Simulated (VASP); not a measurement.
Consider the following.

```xyz
4
Lattice="4.5483 2.4497 2.4497 2.4497 4.5483 2.4497 2.4497 2.4497 4.5483" Properties=species:S:1:pos:R:3 pbc="T T T"
Fe     6.9981     4.8995     6.9981
Fe     4.7239     4.7239     4.7239
O      2.3620     2.3620     2.3620
O      7.0859     7.0859     7.0859
```
Starting moments (μB, in the order of the record's atoms Fe Fe O O): 3.4 -3.4 0.0 0.0.

Level of theory: vdW-DF2, VASP's PBE PAW potentials (set 64) (plane waves; VASP). Run with 520 eV cut-off, Gaussian smearing of 0.050 eV, potentials Fe O.

What does the run give for the cell moment, band gap (along the path) with the smallest direct gap where there is one?

```yaml
band gap (along the path): none (metal, semimetal or under 0.01 eV)
cell_moment: 0.00 μB
```

The compound is FeO in the rock salt, AFM-II order structure. It was relaxed first.
